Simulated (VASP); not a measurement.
The cell holds one Ni₃Si (L1_2) (111) slab, with vacuum along c, ions free to move until forces fall under 0.03 eV/Å, no reconstruction beyond this cell, dipole correction on.

Input:

```yaml
crystal:
  lattice:
    - [4.95801, 0.00000, 0.00000]
    - [-2.47901, 4.29377, 0.00000]
    - [0.00000, 0.00000, 29.15095]
  atoms:
    - { symbol: Si, position: [0.00000, 0.00000, 0.29255] }
    - { symbol: Si, position: [0.33333, 0.66667, 0.36040] }
    - { symbol: Si, position: [0.66667, 0.33333, 0.43056] }
    - { symbol: Si, position: [0.00000, 0.00000, 0.50000] }
    - { symbol: Si, position: [0.33333, 0.66667, 0.56944] }
    - { symbol: Si, position: [0.66667, 0.33333, 0.63960] }
    - { symbol: Si, position: [0.00000, 0.00000, 0.70745] }
    - { symbol: Ni, position: [0.49837, 0.50163, 0.29206] }
    - { symbol: Ni, position: [0.49837, 0.99675, 0.29206] }
    - { symbol: Ni, position: [0.00325, 0.50163, 0.29206] }
    - { symbol: Ni, position: [0.83286, 0.16714, 0.36101] }
    - { symbol: Ni, position: [0.83286, 0.66572, 0.36101] }
    - { symbol: Ni, position: [0.33428, 0.16714, 0.36101] }
    - { symbol: Ni, position: [0.16687, 0.83313, 0.43036] }
    - { symbol: Ni, position: [0.16687, 0.33374, 0.43036] }
    - { symbol: Ni, position: [0.66626, 0.83313, 0.43036] }
    - { symbol: Ni, position: [0.50000, 0.50000, 0.50000] }
    - { symbol: Ni, position: [0.50000, 0.00000, 0.50000] }
    - { symbol: Ni, position: [0.00000, 0.50000, 0.50000] }
    - { symbol: Ni, position: [0.83313, 0.16687, 0.56964] }
    - { symbol: Ni, position: [0.83313, 0.66626, 0.56964] }
    - { symbol: Ni, position: [0.33374, 0.16687, 0.56964] }
    - { symbol: Ni, position: [0.16714, 0.83286, 0.63899] }
    - { symbol: Ni, position: [0.16714, 0.33428, 0.63899] }
    - { symbol: Ni, position: [0.66572, 0.83286, 0.63899] }
    - { symbol: Ni, position: [0.50163, 0.49837, 0.70794] }
    - { symbol: Ni, position: [0.50163, 0.00325, 0.70794] }
    - { symbol: Ni, position: [0.99675, 0.49837, 0.70794] }
```

Computed with PBE GGA, VASP's PBE PAW potentials (set 64) (plane waves; VASP). Run with 400 eV cut-off, 7×7×1 Γ-centred mesh, first-order Methfessel-Paxton smearing of 0.10 eV, potentials Si Ni.

Slab and bulk use different k-meshes, so the surface energy is good to a few per cent at best.

Predict its surface energy, work function, band gap (on the k-mesh).

| Quantity | Result |
|---|---|
| surface energy | 1.91 J/m^2 |
| work function | 4.98 eV |
| band gap (on the k-mesh) | none (metal, semimetal or under 0.01 eV) |

The cell is a thin slab with vacuum, built from Ni3Si (L1_2): (111) face. The run is not spin-polarised, so no magnetic state was tried.
